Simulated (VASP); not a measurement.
# IO3 (P1) in VASP: single point with PBE

Aim: the single point of IO3 with PBE.

Everything below comes from runs of VASP 6.6.1. Logs are shortened: lines on timing, memory, paths and dates and some standing lists are left out, and cuts for length are marked.

### Step 1. The cell of the first run

The typed cell holds 4 atoms: a = 4.110 Å, b = 4.187 Å, c = 4.109 Å, α = 86.39°, β = 86.68°, γ = 88.47°.

### Step 2. Single point, PBE

The input, INCAR:

```
SYSTEM = IO3
PREC     = Accurate       ! precision mode
ENCUT    = 600            ! plane-wave cutoff, eV
EDIFF    = 1E-6           ! SCF threshold, eV
ISMEAR   = -1             ! smearing method
SIGMA    = 0.15           ! smearing width, eV
LREAL    = .FALSE.        ! projectors in reciprocal space
LASPH    = .TRUE.         ! aspherical terms in the spheres
NELM     = 120            ! most SCF steps
ALGO     = Normal         ! electronic algorithm
ISIF     = 2              ! what is computed and relaxed
LWAVE    = .FALSE.        ! write WAVECAR
LCHARG   = .FALSE.        ! write CHGCAR
GGA      = PE             ! functional
NBANDS   = 20             ! bands
GGA_COMPAT= .FALSE.
```

The input, KPOINTS:

```
Automatic mesh
0
Gamma
  2 2 2
  0.5 0.5 0.5
```

The input, POSCAR:

```
IO3
1.0
   -0.6774206707     -1.2095257609      3.8687136392
   -2.3478719394      3.3817442054      0.7646555648
   -3.5136835313     -1.9023612650     -0.9570483787
I O
1 3
Direct
    0.0709930000      0.5911690000      0.5136820000
    0.5544440000      0.5531380000      0.5279600000
    0.0035740000      1.0968530000      0.5246660000
    0.0591160000      0.5454440000      1.1504560000
```

Potentials or basis: VASP PAW PBE potentials, release 64 (I, O).

Run with:

```sh
cat potpaw_PBE.64/I/POTCAR potpaw_PBE.64/O/POTCAR > POTCAR
mpirun -np 1 vasp_std > vasp.out
```

OUTCAR:

```text
SYSTEM = IO3
   PREC = Accurate
   ENCUT = 600
   EDIFF = 1E-6
   ISMEAR = -1
   LREAL = .FALSE.
   LASPH = .TRUE.
   NELM = 120
   ISIF = 2
   GGA = PE

 ion  position               nearest neighbor table
   1  0.071  0.591  0.514-   4 1.52   2 1.99   3 2.09   2 2.13   3 2.13   4 2.61
   2  0.554  0.553  0.528-   1 1.99   1 2.13
   3  0.004  0.097  0.525-   1 2.09   1 2.13
   4  0.059  0.545  0.150-   1 1.52   1 2.61

  LATTYP: Found a triclinic cell.
 ALAT       =     5.6402470782
 B/A-ratio  =     0.7284496948
 C/A-ratio  =     1.0262635649
 COS(alpha) =     0.0044535854
 COS(beta)  =     0.5065040248
 COS(gamma) =     0.6862186443

  Lattice vectors:

 A1 = (  -2.8362628606,  -0.6928355041,  -4.8257620179)
 A2 = (  -3.5136835313,  -1.9023612650,  -0.9570483787)
 A3 = (  -1.6704512687,   4.5912699663,  -3.1040580744)

Analysis of symmetry for initial positions (statically):
=====================================================================
 Subroutine PRICEL returns:
 Original cell was already a primitive cell.

 Routine SETGRP: Setting up the symmetry group for a
 triclinic supercell.

 Subroutine GETGRP returns: Found  1 space group operations
 (whereof  1 operations were pure point group operations)
 out of a pool of  2 trial point group operations.

The static configuration has the point symmetry C_1 .

Analysis of symmetry for dynamics (positions and initial velocities):
=====================================================================
 Subroutine PRICEL returns:
 Original cell was already a primitive cell.

 Routine SETGRP: Setting up the symmetry group for a
 triclinic supercell.

 Subroutine GETGRP returns: Found  1 space group operations
 (whereof  1 operations were pure point group operations)
 out of a pool of  2 trial point group operations.

The dynamic configuration has the point symmetry C_1 .

 Subroutine INISYM returns: Found  1 space group operations
 (whereof  1 operations are pure point group operations),
 and found     1 'primitive' translations

----------------------------------------------------------------------------------------

                                     Primitive cell

  volume of cell :      70.4237

  direct lattice vectors                    reciprocal lattice vectors
    -0.677420671 -1.209525761  3.868713639    -0.025301723 -0.070058555  0.232150153
    -2.347871939  3.381744205  0.764655565    -0.120943121  0.202229559  0.042048212
    -3.513683531 -1.902361265 -0.957048379    -0.198908389 -0.121624498 -0.072854350

  length of vectors
     4.109598101  4.187289654  4.108636263     0.243807448  0.239357652  0.244263836

  position of ions in fractional coordinates (direct lattice)
     0.070993000  0.591169000  0.513682000
     0.554444000  0.553138000  0.527960000
     0.003574000  0.096853000  0.524666000
     0.059116000  0.545444000  0.150456000

  ion indices of the primitive-cell ions
   primitive index   ion index
                 1           1
                 2           2
                 3           3
                 4           4

----------------------------------------------------------------------------------------

 KPOINTS: Automatic mesh

Automatic generation of k-mesh.
 Grid dimensions read from file:
 generate k-points for:    2    2    2

 Generating k-lattice:

  Cartesian coordinates                     Fractional coordinates (reciprocal lattice)
    -0.012650861 -0.035029277  0.116075077     0.500000000  0.000000000  0.000000000
    -0.060471561  0.101114780  0.021024106     0.000000000  0.500000000  0.000000000
    -0.099454194 -0.060812249 -0.036427175    -0.000000000 -0.000000000  0.500000000

  Length of vectors
     0.121903724  0.119678826  0.122131918

  Shift w.r.t. Gamma in fractional coordinates (k-lattice)
     0.500000000  0.500000000  0.500000000

 Subroutine IBZKPT returns following result:
 ===========================================

 Found      4 irreducible k-points:

 Following reciprocal coordinates:
            Coordinates               Weight
  0.250000  0.250000  0.250000      2.000000
 -0.250000  0.250000  0.250000      2.000000
  0.250000 -0.250000  0.250000      2.000000
 -0.250000 -0.250000  0.250000      2.000000
   k-points           NKPTS =      4   k-points in BZ     NKDIM =      4   number of bands    NBANDS=     20
   number of dos      NEDOS =    301   number of ions     NIONS =      4
   total plane-waves  NPLWV =  46656
   dimension x,y,z NGX =    36 NGY =   36 NGZ =   36
   dimension x,y,z NGXF=    72 NGYF=   72 NGZF=   72
   ions per type =               1   3
   NGX,Y,Z   is equivalent  to a cutoff of  14.56, 14.29, 14.57 a.u.
   NGXF,Y,Z  is equivalent  to a cutoff of  29.13, 28.59, 29.13 a.u.
 SYSTEM =  IO3
   PREC   = accura    normal or accurate (medium, high low for compatibility)
   ISTART =      0    job   : 0-new  1-cont  2-samecut
   ICHARG =      2    charge: 1-file 2-atom 10-const
   ISPIN  =      1    spin polarized calculation?
   LNONCOLLINEAR =      F non collinear calculations
   LSORBIT =      F    spin-orbit coupling
   LASPH  =      T    aspherical Exc in radial PAW
   ENCUT  =  600.0 eV  44.10 Ry    6.64 a.u.   8.21  8.36  8.21*2*pi/ulx,y,z
   NELM   =    120;   NELMIN=  2; NELMDL= -5     # of ELM steps
   EDIFF  = 0.1E-05   stopping-criterion for ELM
   LREAL  =      F    real-space projection
   EDIFFG = 0.1E-04   stopping-criterion for IOM
   NSW    =      0    number of steps for IOM
   IBRION =     -1    ionic relax: 0-MD 1-quasi-New 2-CG
   NFREE  =      0    steps in history (QN), initial steepest desc. (CG)
   ISIF   =      2    stress and relaxation
   ISYM   =      2    0-nonsym 1-usesym 2-fastsym
   POTIM  = 0.5000    time-step for ionic-motion
   TEBEG  =    0.0;   TEEND  =   0.0 temperature during run
   PSTRESS=    0.0 pullay stress
   NELECT =      25.0000    total number of electrons
   NUPDOWN=      -1.0000    fix difference up-down
   EMIN   =  10.00;   EMAX   =-10.00  energy-range for DOS
   EFERMI =   0.00;   METHOD = LEGACY
   ISMEAR =    -1;   SIGMA  =   0.15  broadening in eV -4-tet -1-fermi 0-gaus
   EFERMI_NEDOS =   21; number of points for ismear=-14 and -15
   IALGO  =     38    algorithm
   IMIX   =      4    mixing-type and parameters
     AMIX     =   0.40;   BMIX     =  1.00
     AMIX_MAG =   1.60;   BMIX_MAG =  1.00
  volume/ion in A,a.u.               =      17.61       118.81
  Fermi-wavevector in a.u.,A,eV,Ry     =   1.159174  2.190521 18.281924  1.343684
  Thomas-Fermi vector in A             =   2.295769
   LORBIT       =      0    0 simple, 1 ext, 2 COOP (PROOUT), +10 PAW based schemes
   GGA     = PE    functional components
   LHFCALC =     F    Hartree Fock is set to
   AEXX    =    0.0000 exact exchange contribution
   IVDW    =     0    specifies the selected vdW correction
   LEPSILON=     F    determine dielectric tensor
   LRPA    =     F    only Hartree local field effects (RPA)
 non-spin polarized calculation
  energy-cutoff  :      600.00
  volume of cell :       70.42
 maximum number of plane-waves:      2358
 NGX is ok and might be reduce to    36
   NGX = 17   NGY = 17   NGZ = 17

 number of electron      24.9999999 magnetization

 Free energy of the ion-electron system (eV)
  ---------------------------------------------------
  ext. energy  EPLUGINS =         0.00000000
  ---------------------------------------------------
  free energy    TOTEN  =       -13.81832288 eV

  energy without entropy =      -13.51888686  energy(sigma->0) =      -13.66860487

 E-fermi :   0.9955     XC(G=0):  -8.3695

 val. band max:        0.9434172999   @ k =  -0.2500   0.2500   0.2500
 cond. band min:       1.0431586889   @ k =   0.2500  -0.2500   0.2500
 fundamental gap:      0.0997413890
 Fermi energy:         0.9955466621

 k-point     1 :       0.2500    0.2500    0.2500
  band No.  band energies     occupation
      1     -20.9578      2.00000
      2     -16.2165      2.00000
      3     -15.5705      2.00000
      4     -10.1623      2.00000
      5      -5.0702      2.00000
      6      -4.6352      2.00000
[... 12 lines left out ...]
     19      13.0213      0.00000
     20      13.5903      0.00000

 k-point     2 :      -0.2500    0.2500    0.2500
  band No.  band energies     occupation
      1     -20.9529      2.00000
      2     -16.1745      2.00000
      3     -15.6544      2.00000
      4     -10.0648      2.00000
      5      -5.2284      2.00000
      6      -4.5242      2.00000
[... 12 lines left out ...]
     19      13.2366      0.00000
     20      13.8252      0.00000

 k-point     3 :       0.2500   -0.2500    0.2500
  band No.  band energies     occupation
      1     -20.9530      2.00000
      2     -16.1671      2.00000
      3     -15.6643      2.00000
      4     -10.0527      2.00000
      5      -5.2196      2.00000
      6      -4.4765      2.00000
[... 12 lines left out ...]
     19      13.4437      0.00000
     20      13.6507      0.00000

 k-point     4 :      -0.2500   -0.2500    0.2500
  band No.  band energies     occupation
      1     -20.9508      2.00000
      2     -16.2441      2.00000
      3     -15.5742      2.00000
      4     -10.1076      2.00000
      5      -5.0428      2.00000
      6      -4.5328      2.00000
[... 12 lines left out ...]
     19      13.1928      0.00000
     20      14.0871      0.00000

------------------------ aborting loop because EDIFF is reached ----------------------------------------

  FORCE on cell =-STRESS in cart. coord.  units (eV):
  Direction    XX          YY          ZZ          XY          YZ          ZX
  --------------------------------------------------------------------------------------
  -------------------------------------------------------------------------------------
  Total       24.7867663      4.7913944      0.6229755     12.9394665      3.0464711      6.7070518
  in kB      563.9121282    109.0067719     14.1730239    294.3797496     69.3088382    152.5889991
  external PRESSURE =     229.0306413 kB  Pullay stress =       0.0000000 kB

 VOLUME and BASIS-vectors are now :
 -----------------------------------------------------------------------------
  energy-cutoff  :      600.00
  volume of cell :       70.42
      direct lattice vectors                 reciprocal lattice vectors
    -0.677420671 -1.209525761  3.868713639    -0.025301723 -0.070058555  0.232150153
    -2.347871939  3.381744205  0.764655565    -0.120943121  0.202229559  0.042048212
    -3.513683531 -1.902361265 -0.957048379    -0.198908389 -0.121624498 -0.072854350

 POSITION                                       TOTAL-FORCE (eV/Angst)
 -----------------------------------------------------------------------------------
     -3.24100      0.93611      0.23507       -17.534680     -7.635497     -4.079562
     -3.52937      0.19559      2.06266        -0.426092      0.261416     -0.497392
     -2.07333     -0.67490     -0.41424        -0.045755     -1.184009      0.060419
     -1.84933      1.48683      0.50179        18.006527      8.558090      4.516535
 -----------------------------------------------------------------------------------
    total drift:                                0.000134      0.000097      0.000080

  FREE ENERGIE OF THE ION-ELECTRON SYSTEM (eV)
  ---------------------------------------------------
  free  energy   TOTEN  =       -13.8183228809 eV

  energy  without entropy=      -13.5188868614  energy(sigma->0) =      -13.66860487
```

Wall time 11 s (1 thread of Intel Xeon Platinum 8488C (Sapphire Rapids), shared host); peak memory 0.2 GiB.

What came out:

- Free energy: -13.8183 eV
- Pressure: 22.9 GPa
- Largest force: 20.442 eV/Å

Forces in eV/Å, atoms in the order of the input:
```
I   -17.535  -7.635  -4.080
O    -0.426   0.261  -0.497
O    -0.046  -1.184   0.060
O    18.007   8.558   4.517
```

Caveat: the k points lie up to 0.77 Å⁻¹ apart; spin-orbit coupling is left out, which moves the levels of the heavy elements; an odd number of electrons without spin polarisation forces a metal; a magnetic or distorted state may lie lower.
